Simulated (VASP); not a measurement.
# Gap, carriers and strain in Hg2Ge, part 2 of 3

Wanted: where the band edges of Hg2Ge lie, how heavy the carriers are and how strain moves the gap. The cell is generated by rule, not measured, and may not be a known phase.

VASP 6.6.1, plane waves and PAW; the level of theory is named at each step.

So far. Step 3 (Bands on a dense mesh): At 23.4 GPa the cell is away from the equilibrium volume of this level: left free, it would expand.

The structure was built from a prototype and need not be the compound's stable phase.

**4. Bands with spin-orbit coupling**

This step: LDA, spin-orbit coupling; plane waves and PAW (Ge_d, Hg); invented cell (VASP 6.6.1).

Spin-orbit coupling can split and shift the band edges, more so for heavy elements, so the bands are solved again with spinors.

File INCAR:

```
SYSTEM = Hg2Ge
PREC = Accurate
ENCUT = 410
EDIFF = 1E-06
NELM = 100
ISMEAR = 0
SIGMA = 0.02
LREAL = .FALSE.
ALGO = Normal
GGA = CA
LNONCOLLINEAR = .TRUE.
MAGMOM = 0 0 0 0 0 0 0 0 0
NBANDS = 50
GGA_COMPAT = .FALSE.
LASPH = .TRUE.
LSORBIT = .TRUE.
LORBIT = 11
LWAVE = .FALSE.
LCHARG = .FALSE.
KPAR = 4
ISIF = 2
```

File POSCAR:

```
Hg2Ge
1.0
    0.0000000000      3.0328200000      3.0328200000
    3.0328200000      0.0000000000      3.0328200000
    3.0328200000      3.0328200000      0.0000000000
Ge Hg
1 2
Direct
    0.0000000000      0.0000000000      0.0000000000
    0.2500000000      0.2500000000      0.2500000000
    0.7500000000      0.7500000000      0.7500000000
```

File KPOINTS:

```
Automatic mesh
0
Gamma
8 8 8
0 0 0
```

File KPOINTS_OPT:

```
Line mode
16
Line-mode
Reciprocal
  0.00000000   0.00000000   0.00000000 GAMMA
  0.50000000   0.00000000   0.50000000 X

  0.50000000   0.00000000   0.50000000 X
  0.50000000   0.25000000   0.75000000 W

  0.50000000   0.25000000   0.75000000 W
  0.37500000   0.37500000   0.75000000 K

  0.37500000   0.37500000   0.75000000 K
  0.00000000   0.00000000   0.00000000 GAMMA

  0.00000000   0.00000000   0.00000000 GAMMA
  0.50000000   0.50000000   0.50000000 L

  0.50000000   0.50000000   0.50000000 L
  0.62500000   0.25000000   0.62500000 U

  0.62500000   0.25000000   0.62500000 U
  0.50000000   0.25000000   0.75000000 W

  0.50000000   0.25000000   0.75000000 W
  0.50000000   0.50000000   0.50000000 L

  0.50000000   0.50000000   0.50000000 L
  0.37500000   0.37500000   0.75000000 K

  0.62500000   0.25000000   0.62500000 U
  0.50000000   0.00000000   0.50000000 X
```

PAW data sets: Ge_d and Hg (LDA family, release 64).

On the command line:

```bash
$ mpirun -np 4 vasp_ncl
```

Log:

```text
[... set-up lines as in an earlier step ...]
 entering main loop
       N       E                     dE             d eps       ncg     rms          rms(c)
DAV:   1     0.389014203768E+03    0.38901E+03   -0.15778E+04  3798   0.288E+03
DAV:   2     0.453438472698E+02   -0.34367E+03   -0.32665E+03  2900   0.780E+02
DAV:   3    -0.463321760863E+01   -0.49977E+02   -0.48962E+02  3202   0.180E+02
DAV:   4    -0.703070400119E+01   -0.23975E+01   -0.23900E+01  3262   0.442E+01
DAV:   5    -0.707096320776E+01   -0.40259E-01   -0.40249E-01  3200   0.588E+00    0.164E+01
DAV:   6    -0.655753880060E+01    0.51342E+00   -0.10080E+00  3352   0.124E+01    0.112E+01
DAV:   7    -0.651307341799E+01    0.44465E-01   -0.23883E-01  3094   0.350E+00    0.375E+00
DAV:   8    -0.650647170994E+01    0.66017E-02   -0.41256E-02  3242   0.260E+00    0.973E-01
DAV:   9    -0.650627954397E+01    0.19217E-03   -0.11705E-03  3148   0.358E-01    0.167E-01
DAV:  10    -0.650615287040E+01    0.12667E-03   -0.81155E-04  3532   0.409E-01    0.764E-02
DAV:  11    -0.650611916309E+01    0.33707E-04   -0.76630E-05  3274   0.114E-01    0.195E-02
DAV:  12    -0.650611948613E+01   -0.32303E-06   -0.60545E-05  3636   0.890E-02    0.130E-02
DAV:  13    -0.650611651947E+01    0.29667E-05   -0.84426E-06  3110   0.386E-02    0.370E-03
DAV:  14    -0.650611634789E+01    0.17158E-06   -0.85985E-07  2078   0.755E-03
   1 F= -.65061163E+01 E0= -.65060102E+01  d E =-.212254E-03  mag=     0.0000     0.0000     0.0000
 Start KPOINTS_OPT (optional k-point list driver)
k-point batch [1-29\160]
       N       E                     dE             ncg
DAV:   1     0.444419618941E+04   -0.18250E+05     3818
DAV:   2    -0.547147340097E+04   -0.99157E+04     2900
DAV:   3    -0.688832751849E+04   -0.14169E+04     3220
DAV:   4    -0.695397386162E+04   -0.65646E+02     3250
DAV:   5    -0.695507986644E+04   -0.11060E+01     3300
DAV:   6    -0.695510310372E+04   -0.23237E-01     3310
DAV:   7    -0.695510388951E+04   -0.78579E-03     3292
DAV:   8    -0.695510392628E+04   -0.36773E-04     3314
DAV:   9    -0.695510392801E+04   -0.17352E-05     2368
DAV:  10    -0.695510392813E+04   -0.11547E-06     1996
[...]
k-point batch [146-160\160]
       N       E                     dE             ncg
DAV:   1     0.167107522252E+05   -0.14216E+05     1922
DAV:   2     0.115100969386E+05   -0.52007E+04     1508
DAV:   3     0.107754592962E+05   -0.73464E+03     1656
DAV:   4     0.107430577382E+05   -0.32402E+02     1744
DAV:   5     0.107425268241E+05   -0.53091E+00     1674
DAV:   6     0.107425164790E+05   -0.10345E-01     1714
DAV:   7     0.107425161454E+05   -0.33363E-03     1660
DAV:   8     0.107425161307E+05   -0.14645E-04     1712
DAV:   9     0.107425161300E+05   -0.70499E-06     1194
```

Elapsed: 2.1 min, on 4 MPI ranks of Intel Xeon Platinum 8259CL at 2.50GHz (Skylake/Cascade Lake), shared host; peak memory 1.2 GiB.

OUTCAR, selected parts (step 4):

```text
The static configuration has the point symmetry O_h .

 Found     29 irreducible k-points:

   k-points           NKPTS =     29   k-points in BZ     NKDIM =     29   number of bands    NBANDS=     50

   NELECT =      38.0000    total number of electrons

 E-fermi :   5.8399

 k-point     1 :       0.0000    0.0000    0.0000
  band No.  band energies     occupation
    ...
     30      -0.6463      1.00000
     31      -0.6463      1.00000
     32      -0.6463      1.00000
     33       5.1989      1.00000
     34       5.1989      1.00000
     35       6.4591      0.00000
     36       6.4591      0.00000
     37       7.3014      0.00000
     38       7.3014      0.00000
     39       7.6829      0.00000
    ...

 k-point     2 :       0.1250    0.0000    0.0000
  band No.  band energies     occupation
    ...
     32      -0.7614      1.00000
     33       4.3702      1.00000
     34       4.3702      1.00000
     35       5.4799      1.00000
     36       5.4799      1.00000
     37       6.6327      0.00000
     38       6.6327      0.00000
     39       7.0622      0.00000
     40       7.0622      0.00000
     41       7.9820      0.00000
    ...

  Total        7.8547159      7.8547159      7.8547159      0.0000000     -0.0000000      0.0000000
  in kB      225.5647130    225.5647130    225.5647130      0.0000000     -0.0000000      0.0000000
  external PRESSURE =     225.5647130 kB  Pullay stress =       0.0000000 kB

 POSITION                                       TOTAL-FORCE (eV/Angst)
 -----------------------------------------------------------------------------------
      0.00000      0.00000      0.00000        -0.000000      0.000000      0.000000
      1.51641      1.51641      1.51641         0.000000      0.000000      0.000000
      4.54923      4.54923      4.54923        -0.000000     -0.000000     -0.000000
 -----------------------------------------------------------------------------------
    total drift:                                0.000000      0.000000      0.000000

  FREE ENERGIE OF THE ION-ELECTRON SYSTEM (eV)
  ---------------------------------------------------
  free  energy   TOTEN  =        -6.5061163479 eV

  energy  without entropy=       -6.5059040936  energy(sigma->0) =       -6.50601022

 Spin-Orbit-Coupling matrix elements
 Ion:    1  E_soc:     -0.0170176
 Ion:    2  E_soc:     -0.6565034
 Ion:    3  E_soc:     -0.6565034

 total charge
# of ion       s       p       d       tot
------------------------------------------
    1        1.205   1.202  10.080  12.487
    2        0.875   0.536   9.324  10.735
    3        0.875   0.536   9.324  10.735
--------------------------------------------------
tot          2.954   2.274  28.728  33.957

 magnetization (x)
# of ion       s       p       d       tot
------------------------------------------
    1       -0.000  -0.000   0.000  -0.000
    2       -0.000  -0.000  -0.000  -0.000
    3       -0.000   0.000   0.000   0.000
--------------------------------------------------
tot         -0.000  -0.000   0.000  -0.000

 magnetization (y)
# of ion       s       p       d       tot
------------------------------------------
    1        0.000  -0.000   0.000  -0.000
    2        0.000   0.000   0.000   0.000
    3        0.000   0.000   0.000   0.000
--------------------------------------------------
tot          0.000  -0.000   0.000   0.000

 magnetization (z)
# of ion       s       p       d       tot
------------------------------------------
    1       -0.000  -0.000   0.000  -0.000
    2        0.000   0.000  -0.000   0.000
    3        0.000  -0.000   0.000   0.000
--------------------------------------------------
tot         -0.000  -0.000   0.000   0.000

[... 7 parts as in an earlier step ...]

[... 5 further parts left out ...]
```

LASPH is switched on together with spin-orbit coupling, so the change from the scalar run holds both.

This step gave:

| Item | Value |
| --- | --- |
| SCF cycles | 14 |
| bands | 50 |
| irreducible k-points | 29 |
| free energy (TOTEN) | -6.506 eV |
| energy at zero smearing | -6.506 eV |
| Fermi energy | 5.840 eV |
| pressure | 22.56 GPa |

The spin moment in the PAW sphere vanishes on all atoms.

On-site spin-orbit energy by atom:

| atom | on-site spin-orbit energy (eV) |
| --- | --- |
| Ge1 | -0.017 |
| Hg2 | -0.657 |
| Hg3 | -0.657 |

Electronic bands along the path, in eV, zero at the Fermi level; # counts the bands kept:

| point | #15 | #16 | #17 | #18 | #19 | #20 | #21 | #22 |
| --- | --- | --- | --- | --- | --- | --- | --- | --- |
| Γ | -0.64 | -0.64 | 0.62 | 0.62 | 1.46 | 1.46 | 1.84 | 1.84 |
| 0.53 of the way | -2.81 | -2.81 | -2.10 | -2.10 | -1.43 | -1.43 | -1.11 | -1.11 |
| X | -5.19 | -5.19 | -3.68 | -3.68 | -3.11 | -3.11 | -1.60 | -1.60 |
| 0.47 of the way | -5.14 | -5.14 | -4.33 | -4.33 | -3.81 | -3.81 | 0.10 | 0.10 |
| W | -4.99 | -4.99 | -4.85 | -4.85 | -4.46 | -4.46 | 3.15 | 3.15 |
| 0.47 of the way | -5.38 | -5.38 | -5.01 | -5.01 | -3.48 | -3.48 | 1.41 | 1.41 |
| K | -5.78 | -5.78 | -5.04 | -5.04 | -2.34 | -2.34 | -0.01 | -0.01 |
| 0.47 of the way | -3.64 | -3.64 | -3.41 | -3.41 | 0.28 | 0.28 | 0.81 | 0.81 |
| Γ | -0.64 | -0.64 | 0.62 | 0.62 | 1.46 | 1.46 | 1.84 | 1.84 |
| 0.47 of the way | -3.48 | -3.48 | -0.73 | -0.73 | 0.39 | 0.39 | 0.69 | 0.69 |
| L | -6.89 | -6.89 | -1.01 | -1.01 | 0.04 | 0.04 | 0.16 | 0.16 |
| 0.53 of the way | -6.56 | -6.56 | -3.24 | -3.24 | -1.14 | -1.14 | 0.57 | 0.57 |
| U | -5.78 | -5.78 | -5.04 | -5.04 | -2.34 | -2.34 | -0.01 | -0.01 |
| 0.53 of the way | -5.38 | -5.38 | -5.01 | -5.01 | -3.48 | -3.48 | 1.41 | 1.41 |
| W | -4.99 | -4.99 | -4.85 | -4.85 | -4.46 | -4.46 | 3.15 | 3.15 |
| 0.47 of the way | -6.46 | -6.46 | -3.49 | -3.49 | -2.02 | -2.02 | 1.64 | 1.64 |
| L | -6.89 | -6.89 | -1.01 | -1.01 | 0.04 | 0.04 | 0.16 | 0.16 |
| 0.47 of the way | -6.65 | -6.65 | -2.89 | -2.89 | -0.93 | -0.93 | 0.65 | 0.65 |
| K | -5.78 | -5.78 | -5.04 | -5.04 | -2.34 | -2.34 | -0.01 | -0.01 |
| jump to U | -5.78 | -5.78 | -5.04 | -5.04 | -2.34 | -2.34 | -0.01 | -0.01 |
| 0.47 of the way | -5.16 | -5.16 | -4.60 | -4.60 | -3.03 | -3.03 | -0.66 | -0.66 |
| X | -5.19 | -5.19 | -3.68 | -3.68 | -3.11 | -3.11 | -1.60 | -1.60 |

Of the projections kept (Ge, Hg), the largest for each band there; the rest of the weight can lie on other orbitals:

| point | #15 | #16 | #17 | #18 | #19 | #20 | #21 | #22 |
| --- | --- | --- | --- | --- | --- | --- | --- | --- |
| Γ | Ge 0.69 | Ge 0.69 | Hg 0.86 | Hg 0.86 | Ge 0.58 | Ge 0.58 | Ge 0.63 | Ge 0.63 |
| X | Hg 0.92 | Hg 0.92 | Hg 0.62 | Hg 0.62 | Hg 0.54 | Hg 0.54 | Hg 0.94 | Hg 0.94 |
| W | Hg 0.89 | Hg 0.89 | Hg 0.90 | Hg 0.90 | Hg 0.59 | Hg 0.59 | Hg 0.69 | Hg 0.69 |
| K | Hg 0.73 | Hg 0.73 | Hg 0.92 | Hg 0.92 | Hg 0.61 | Hg 0.61 | Hg 0.80 | Hg 0.80 |
| Γ | Ge 0.69 | Ge 0.69 | Hg 0.86 | Hg 0.86 | Ge 0.58 | Ge 0.58 | Ge 0.63 | Ge 0.63 |
| L | Hg 0.96 | Hg 0.96 | Hg 0.62 | Hg 0.62 | Hg 0.56 | Hg 0.56 | Ge 0.53 | Ge 0.53 |

**5. Orbitals for bands with HSE06**

This step: PBE; plane waves and PAW (Ge_d, Hg); invented cell (VASP 6.6.1).

The hybrid starts from PBE orbitals, which saves many expensive cycles.

File INCAR:

```
SYSTEM = Hg2Ge
PREC = Accurate
ENCUT = 410
EDIFF = 1E-05
NELM = 100
ISMEAR = 0
SIGMA = 0.02
LREAL = .FALSE.
ALGO = Normal
GGA = PE
NBANDS = 25
LORBIT = 11
LWAVE = .TRUE.
LCHARG = .FALSE.
KPAR = 4
```

POSCAR is that of step 4.

File KPOINTS:

```
Automatic mesh
0
Gamma
4 4 4
0 0 0
```

On the command line:

```bash
$ mpirun -np 4 vasp_std
```

Log:

```text
[banner, memory and clock lines left out]
running    4 mpi-ranks, on    1 nodes
 distrk:  each k-point on    1 cores,    4 groups
 distr:  one band on    1 cores,    1 groups

 POSCAR found type information on POSCAR GeHg
 POSCAR found :  2 types and       3 ions
|                                                                             |
|               ----> ADVICE to this user running VASP <----                  |
|                                                                             |
|     You enforced a specific xc type in the INCAR file but a different       |
|     [... a line on the potential file left out ...]
|     I HOPE YOU KNOW WHAT YOU ARE DOING!                                     |
|                                                                             |

 LDA part: xc-table for (Slater+PW92), standard interpolation
 POSCAR, INCAR and KPOINTS ok, starting setup
 FFT: planning ... GRIDC
 FFT: planning ... GRID_SOFT
 FFT: planning ... GRID
 WAVECAR not read
 entering main loop
       N       E                     dE             d eps       ncg     rms          rms(c)
DAV:   1     0.297101742789E+03    0.29710E+03   -0.17099E+04   506   0.278E+03
DAV:   2     0.245393726551E+02   -0.27256E+03   -0.26506E+03   408   0.627E+02
DAV:   3    -0.219468649756E+01   -0.26734E+02   -0.26590E+02   460   0.134E+02
DAV:   4    -0.283381983213E+01   -0.63913E+00   -0.63876E+00   453   0.201E+01
DAV:   5    -0.284146692265E+01   -0.76471E-02   -0.76465E-02   462   0.236E+00    0.143E+01
DAV:   6    -0.249649138129E+01    0.34498E+00   -0.67890E-01   490   0.102E+01    0.999E+00
DAV:   7    -0.245499688966E+01    0.41494E-01   -0.17527E-01   433   0.298E+00    0.275E+00
DAV:   8    -0.245203077227E+01    0.29661E-02   -0.29763E-02   468   0.222E+00    0.223E-01
DAV:   9    -0.245190183261E+01    0.12894E-03   -0.12870E-03   421   0.419E-01    0.112E-01
DAV:  10    -0.245191399652E+01   -0.12164E-04   -0.10797E-04   450   0.908E-02    0.146E-02
DAV:  11    -0.245192461631E+01   -0.10620E-04   -0.31002E-05   400   0.472E-02    0.160E-02
DAV:  12    -0.245192358398E+01    0.10323E-05   -0.81854E-06   303   0.326E-02
   1 F= -.24519236E+01 E0= -.24512533E+01  d E =-.134066E-02
 writing wavefunctions
```

Elapsed: 3.6 s, on 4 MPI ranks; peak memory 0.59 GiB.

OUTCAR, selected parts (step 5):

```text
   k-points           NKPTS =      8   k-points in BZ     NKDIM =      8   number of bands    NBANDS=     25

   NELECT =      38.0000    total number of electrons

 E-fermi :   6.3254

 k-point     1 :       0.0000    0.0000    0.0000
  band No.  band energies     occupation
    ...
     13      -1.2963      2.00000
     14      -1.2963      2.00000
     15      -0.5518      2.00000
     16      -0.5518      2.00000
     17       5.7146      2.00000
     18       7.9575      0.00000
     19       7.9575      0.00000
     20       7.9575      0.00000
     21       8.1202      0.00000
     22       8.1202      0.00000
    ...

  Total       11.7139009     11.7139009     11.7139009     -0.0000000      0.0000000      0.0000000
  in kB      336.3893423    336.3893423    336.3893423     -0.0000000      0.0000000      0.0000000
  external PRESSURE =     336.3893423 kB  Pullay stress =       0.0000000 kB

 POSITION                                       TOTAL-FORCE (eV/Angst)
 -----------------------------------------------------------------------------------
      0.00000      0.00000      0.00000        -0.000000     -0.000000      0.000000
      1.51641      1.51641      1.51641        -0.000000     -0.000000     -0.000000
      4.54923      4.54923      4.54923         0.000000      0.000000      0.000000
 -----------------------------------------------------------------------------------
    total drift:                                0.000000     -0.000000      0.000000

  FREE ENERGIE OF THE ION-ELECTRON SYSTEM (eV)
  ---------------------------------------------------
  free  energy   TOTEN  =        -2.4519235840 eV

  energy  without entropy=       -2.4505829265  energy(sigma->0) =       -2.45125326

[... 6 parts as in an earlier step ...]

[... 10 further parts left out ...]
```

The k-mesh is coarse for a metal. The PAW data sets were made with LDA, a small mismatch for this functional.

This step gave:

| Item | Value |
| --- | --- |
| SCF cycles | 12 |
| bands | 25 |
| irreducible k-points | 8 |
| free energy (TOTEN) | -2.452 eV |
| energy at zero smearing | -2.451 eV |
| Fermi energy | 6.325 eV |
| pressure | 33.64 GPa |

(Part 2 of 3 ends here.)

[Lines on the potential files, build, host, timing and source positions are cut from VASP's logs without a mark.]

[Logs are printed without paths, hosts, clocks, repeated set-up lines and the standing remarks that a program may print on its own settings, such as how far it seeks lower states.]

[Hosts, paths, dates, database ids (printed as entryN), source tags and the programs' standing remarks are cut or masked in the printed files.]

[In band tables of VASP the shares of atoms and orbitals are scaled to a sum of 1 inside the atoms' spheres.]
